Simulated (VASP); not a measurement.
Here is the system:

```yaml
crystal:
  lattice:
    - [4.61523, 0.00000, 0.00000]
    - [-2.30761, 3.99691, 0.00000]
    - [0.00000, 0.00000, 14.55332]
  atoms:
    - { symbol: Pb, position: [0.66667, 0.33333, 0.50005] }
    - { symbol: Pb, position: [0.33333, 0.66667, 0.00005] }
    - { symbol: I, position: [0.66667, 0.33333, 0.87133] }
    - { symbol: I, position: [0.33333, 0.66667, 0.37133] }
    - { symbol: I, position: [0.00000, 0.00000, 0.12862] }
    - { symbol: I, position: [0.00000, 0.00000, 0.62862] }
```

Computed with r2SCAN meta-GGA, VASP's PBE PAW potentials (set 64) (plane waves; VASP). Run with 400 eV cut-off, 6×6×2 Γ-centred mesh, tetrahedra with Blöchl corrections, potentials Pb_d I.

Unless said otherwise, spin-orbit coupling is left out, though it shifts the bands of the heavy elements here.

### Question
Give the energies of bands 19 to 32 at the high-symmetry points, in eV from the valence-band maximum.

### Answer

| band | Γ | M | K | A | L | H |
|---|---|---|---|---|---|---|
| 19 | -1.01 | -2.02 | -2.61 | -0.97 | -1.86 | -2.56 |
| 20 | -0.95 | -1.89 | -2.37 | -0.97 | -1.86 | -2.56 |
| 21 | -0.91 | -1.87 | -2.22 | -0.97 | -1.82 | -2.32 |
| 22 | -0.91 | -1.74 | -2.22 | -0.97 | -1.82 | -2.32 |
| 23 | -0.79 | -1.08 | -1.36 | -0.72 | -1.18 | -1.04 |
| 24 | -0.79 | -0.96 | -1.14 | -0.72 | -1.18 | -1.04 |
| 25 | -0.69 | -0.81 | -1.14 | -0.72 | -0.83 | -1.03 |
| 26 | -0.67 | -0.81 | -0.74 | -0.72 | -0.83 | -1.03 |
| 27 | -0.67 | -0.71 | -0.19 | -0.24 | -0.52 | -0.25 |
| 28 | 0.00 | -0.56 | -0.19 | -0.24 | -0.52 | -0.25 |
| 29 | 2.75 | 3.39 | 3.88 | 2.82 | 3.50 | 4.19 |
| 30 | 2.90 | 3.70 | 4.13 | 2.82 | 3.50 | 4.19 |
| 31 | 3.63 | 4.16 | 4.13 | 3.66 | 4.31 | 4.23 |
| 32 | 3.63 | 4.44 | 4.61 | 3.66 | 4.31 | 4.23 |

The gap is direct, 2.74 eV, from the valence maximum at Γ to the conduction minimum at Γ.

The structure comes from a computed database's PbI2 entry (P6_3mc); how it stands against other phases isn't given here. It was relaxed first.
